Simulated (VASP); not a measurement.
Level of theory: PBE GGA, VASP's PBE PAW potentials (set 64) (plane waves; VASP 6.6.1).

VASP ran on this input.

**INCAR**
```
# general
SYSTEM =HgS
PREC   =Accurate
ENCUT  =500
LREAL  =F   # projection in real space or not
LASPH  =T

# electronic loop
EDIFF  =1E-6   # SCF stop (eV)
NELM   =100
ALGO   =Normal   # blocked Davidson
LMAXMIX=6   # l cut-off of mixed one-centre charges

# smearing
ISMEAR =1
SIGMA  =0.1

# functional
GGA    =PE   # PBE

# ions
IBRION =2
NSW    =40   # most ionic steps
ISIF   =3   # ions, shape and volume
EDIFFG =-0.02   # ionic stop
PSTRESS=100   # kbar

# output
LWAVE  =F
LCHARG =F
```

POSCAR:
```
HgS
1.0
  0.0000000000   2.9197958688   2.9197958688
  2.9197958688   0.0000000000   2.9197958688
  2.9197958688   2.9197958688   0.0000000000
Hg S
1 1
Cart
  0.0000000000   0.0000000000   0.0000000000
  1.4598979344   1.4598979344   1.4598979344
```

### KPOINTS
```
Regular mesh
0
Gamma
 11 11 11
0 0 0
```

POTCAR, in this order: Hg S (PBE.64 set). Program: vasp_std.

Energy and stress use the plane-wave basis of the starting cell. Unless said otherwise, spin-orbit coupling is left out, though it shifts the bands of the heavy elements here.

**Question.** Predict the energy per atom (σ→0), volume per atom, band gap (on the k-mesh).

**Answer.** 
The energy per atom (σ→0) comes out as -2.181 eV/atom, the band gap (on the k-mesh) comes out as none (metal, semimetal or under 0.01 eV) and the volume per atom is 23.48 Å³/atom.

File OSZICAR:
```
...
DAV:   2    -0.441926939570E+01    0.40537E+00   -0.90311E-01  1561   0.157E+01    0.266E+00
DAV:   3    -0.437027566774E+01    0.48994E-01   -0.11797E-01  1581   0.427E+00    0.242E+00
DAV:   4    -0.436365037250E+01    0.66253E-02   -0.10767E-02  1531   0.930E-01    0.479E-01
DAV:   5    -0.436288146962E+01    0.76890E-03   -0.22493E-03  1786   0.826E-01    0.884E-02
DAV:   6    -0.436291790306E+01   -0.36433E-04   -0.36206E-04  1521   0.193E-01    0.625E-02
DAV:   7    -0.436292550444E+01   -0.76014E-05   -0.92781E-06  1736   0.293E-02    0.354E-02
DAV:   8    -0.436292503801E+01    0.46643E-06   -0.48166E-06  1496   0.377E-02
   3 F= -.14320901E+01 E0= -.14321400E+01  d E =-.465941E-01
```

The compound is HgS in the zinc blende structure, metacinnabar; cinnabar is the stable form. This run relaxes it under an external pressure of 10 GPa. F and E0 in the last line of OSZICAR include the pressure-volume term, so they are enthalpies per cell; the energy per atom in the answer leaves that term out. Symmetry was kept, so distortions that lower it aren't found.
